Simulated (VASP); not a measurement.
Here is the system:

```
PbO
1.0
    4.05666     0.00000     0.00000
    0.00000     4.05666     0.00000
    0.00000     0.00000     5.45208
Pb O
2 2
Direct
  0.50000   0.00000   0.78147
  0.00000   0.50000   0.21853
  0.50000   0.50000   0.00000
  0.00000   0.00000   0.00000
```

Method: PBE GGA, VASP's PBE PAW potentials (set 64) (plane waves; VASP). Run with 600 eV cut-off, 8×8×6 Γ-centred mesh, Gaussian smearing of 0.050 eV, potentials Pb_d O.

Without a dispersion term in the relaxation, distances and binding between the weakly bound layers, chains or molecules are unreliable, and so is what depends on them. Unless said otherwise, spin-orbit coupling is left out, though it shifts the bands of the heavy elements here.

Each row applies one change to this cell, which was relaxed at other settings and keeps the small stress of the first row; at a fixed cut-off the stress holds a Pulay part, so it need not integrate to ΔE exactly. Stress is in GPa, positive when the cell is compressed; gaps are those on the k-mesh, and 0.00 means metallic.

```csv
change,ΔE (meV/atom),σxx,σyy,σzz,"largest shear component, with its sign (GPa)",largest force (eV/Å),gap (eV)
none,0.0,0.04,0.04,0.07,0.00,0.014,1.68
shear strain γ_xy = +0.5 % with the ions relaxed,0.1,0.07,0.07,0.11,-0.25,0.004,1.68
shear strain γ_xy = -0.5 % with the ions relaxed,0.1,0.07,0.07,0.11,0.25,0.004,1.68
shear strain γ_xy = -1.0 % with the ions relaxed,0.4,0.07,0.07,0.11,0.51,0.004,1.68
shear strain γ_xy = +1.5 % with the ions relaxed,0.8,0.07,0.07,0.11,-0.76,0.004,1.67
shear strain γ_xy = -1.5 % with the ions relaxed,0.8,0.07,0.07,0.11,0.76,0.004,1.67
shear strain γ_xy = +2.0 % with the ions relaxed,1.4,0.08,0.08,0.11,-1.01,0.003,1.67
shear strain γ_xy = -2.0 % with the ions relaxed,1.4,0.08,0.08,0.11,1.01,0.003,1.67
shear strain γ_xy = +2.5 % with the ions relaxed,2.2,0.08,0.08,0.11,-1.27,0.003,1.67
shear strain γ_xy = -2.5 % with the ions relaxed,2.2,0.08,0.08,0.11,1.27,0.003,1.67
shear strain γ_xy = +3.0 % with the ions relaxed,3.2,0.09,0.09,0.11,-1.52,0.003,1.66
shear strain γ_xy = -3.0 % with the ions relaxed,3.2,0.09,0.09,0.11,1.52,0.003,1.66
```

Failed runs are left out, and for metals the shear rows, which the mesh's noise covers.

The compound is PbO in the litharge structure.
